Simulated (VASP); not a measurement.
Calculation: PBEsol GGA, VASP's PBE PAW potentials (set 64) (plane waves; VASP).

Input for VASP

File POSCAR:
```
Tm
1.0
  1.7509831831  -3.0327919046   0.0000000000
  1.7509831831   3.0327919046   0.0000000000
  0.0000000000   0.0000000000   5.3991544351
Tm
2
direct
  0.3333330000   0.6666670000   0.2500000000
  0.6666670000   0.3333330000   0.7500000000
```

### INCAR
```
# general
SYSTEM =Tm
PREC   =Accurate
ENCUT  =520
LREAL  =.FALSE.   # projection in real space or not
LASPH  =.TRUE.
ICHARG =11   # fixed density

# electronic loop
EDIFF  =1E-7
NELM   =100   # most electronic steps
ALGO   =Normal
LMAXMIX=6   # l cut-off of mixed one-centre charges

# smearing
ISMEAR =0   # Gaussian
SIGMA  =0.05   # width (eV)

# functional
GGA    =PS   # PBEsol

# output
LWAVE  =.FALSE.
LCHARG =.FALSE.
LORBIT =11
```

File KPOINTS:
```
k-points along high-symmetry lines
10
Line-mode
Reciprocal
  0.000000   0.000000   0.000000 ! GAMMA
 -0.000000   0.500000   0.000000 ! M

 -0.000000   0.500000   0.000000 ! M
 -0.333333   0.666667   0.000000 ! K

 -0.333333   0.666667   0.000000 ! K
  0.000000   0.000000   0.000000 ! GAMMA

  0.000000   0.000000   0.000000 ! GAMMA
  0.000000   0.000000   0.500000 ! A

  0.000000   0.000000   0.500000 ! A
 -0.000000   0.500000   0.500000 ! L

 -0.000000   0.500000   0.500000 ! L
 -0.333333   0.666667   0.500000 ! H

 -0.333333   0.666667   0.500000 ! H
  0.000000   0.000000   0.500000 ! A

 -0.000000   0.500000   0.500000 ! L
 -0.000000   0.500000   0.000000 ! M

 -0.333333   0.666667   0.500000 ! H
 -0.333333   0.666667   0.000000 ! K
```

POTCAR, in this order: Tm_3 (PBE.64 set). Program: vasp_std. Read from the step before: CHGCAR.

The run wrote:

### OUTCAR
```
 ion  position               nearest neighbor table
   1  0.333  0.667  0.250-   2 3.37   2 3.37   2 3.37   2 3.37   2 3.37   2 3.37
   2  0.667  0.333  0.750-   1 3.37   1 3.37   1 3.37   1 3.37   1 3.37   1 3.37
  LATTYP: Found a hexagonal cell.
 ALAT       =     3.5019664253
 C/A-ratio  =     1.5417493429
 Subroutine PRICEL returns:
 Original cell was already a primitive cell.
 Subroutine GETGRP returns: Found 24 space group operations
The static configuration has the point symmetry D_3d.
 The point group associated with its full space group is D_6h.
The dynamic configuration has the point symmetry D_3d.
 Subroutine INISYM returns: Found 24 space group operations
   k-points           NKPTS =     90   k-points in BZ     NKDIM =     90   number of bands    NBANDS=     13
   number of dos      NEDOS =    301   number of ions     NIONS =      2
   total plane-waves  NPLWV =  31360
   dimension x,y,z NGX =    28 NGY =   28 NGZ =   40
   dimension x,y,z NGXF=    56 NGYF=   56 NGZF=   80
   ions per type =               2
   PREC   = accura    normal or accurate (medium, high low for compatibility)
   ISTART =      0    job   : 0-new  1-cont  2-samecut
   ICHARG =     11    charge: 1-file 2-atom 10-const
   ISPIN  =      1    spin polarized calculation?
   LNONCOLLINEAR =      F non collinear calculations
   LSORBIT =      F    spin-orbit coupling
...
```

File OSZICAR:
```
       N       E                     dE             d eps       ncg     rms          rms(c)
DAV:   1     0.691636935637E+02    0.69164E+02   -0.85422E+03  2348   0.132E+03
DAV:   2    -0.510320384200E+01   -0.74267E+02   -0.73058E+02  2378   0.412E+02
DAV:   3    -0.998845672954E+01   -0.48853E+01   -0.43984E+01  3857   0.632E+01
DAV:   4    -0.101087777473E+02   -0.12032E+00   -0.11358E+00  3814   0.835E+00
DAV:   5    -0.101099355124E+02   -0.11578E-02   -0.11552E-02  3254   0.693E-01
DAV:   6    -0.101099820537E+02   -0.46541E-04   -0.46539E-04  3693   0.127E-01
DAV:   7    -0.101099825761E+02   -0.52239E-06   -0.52245E-06  3339   0.115E-02
DAV:   8    -0.101099825843E+02   -0.82439E-08   -0.80215E-08  2614   0.169E-03
   1 F= -.10109983E+02 E0= -.10107619E+02  d E =-.472628E-02
```

### OUTCAR
```
 val. band max:        3.0917719792   @ k =   0.0000   0.3333   0.0000

 cond. band min:       3.0957602316   @ k =  -0.2593   0.5185   0.5000



 k-point     1 :       0.0000    0.0000    0.0000
  band No.  band energies     occupation
      1     -22.5909      2.00000
      2     -22.0198      2.00000
      3     -22.0198      2.00000
      4     -21.9010      2.00000
      5     -21.9010      2.00000
      6     -21.8433      2.00000
      7      -2.8092      2.00000
      8       0.6162      2.00000
      9       4.2080      0.00000
     10       5.0232      0.00000
     11       5.0232      0.00000
     12       5.5984      0.00000
     13       5.8257      0.00000

 k-point     2 :       0.0000    0.0556    0.0000
  band No.  band energies     occupation
      1     -22.5843      2.00000
      2     -22.0327      2.00000
      3     -22.0244      2.00000
      4     -21.9148      2.00000
      5     -21.9025      2.00000
      6     -21.8467      2.00000
      7      -2.7315      2.00000
      8       0.6926      2.00000
      9       4.1224      0.00000
     10       4.7997      0.00000
     11       5.0968      0.00000
     12       5.7243      0.00000
     13       5.8471      0.00000

 k-point     3 :       0.0000    0.1111    0.0000
  band No.  band energies     occupation
      1     -22.5647      2.00000
      2     -22.0697      2.00000
      3     -22.0375      2.00000
      4     -21.9541      2.00000
      5     -21.9069      2.00000
      6     -21.8570      2.00000
      7      -2.5029      2.00000
      8       0.9126      2.00000
      9       3.8850      0.00000
     10       4.3819      0.00000
     11       5.3160      0.00000
     12       5.4580      0.00000
     13       5.9056      0.00000

 k-point     4 :       0.0000    0.1667    0.0000
  band No.  band energies     occupation
      1     -22.5333      2.00000
      2     -22.1266      2.00000
      3     -22.0568      2.00000
      4     -22.0130      2.00000
...
```

The 4f electrons are frozen in the core of the lanthanide potential, so the 4f levels and their magnetism are missing. Tm is a metal: the "val. band max" and "cond. band min" printed above are only the states nearest the Fermi level on this path, not the edges of a gap. The density is held fixed in this step, so its total energy and stress have no physical meaning.

The crystal is elemental Tm in the hcp structure, run without spin polarization. It was relaxed first.
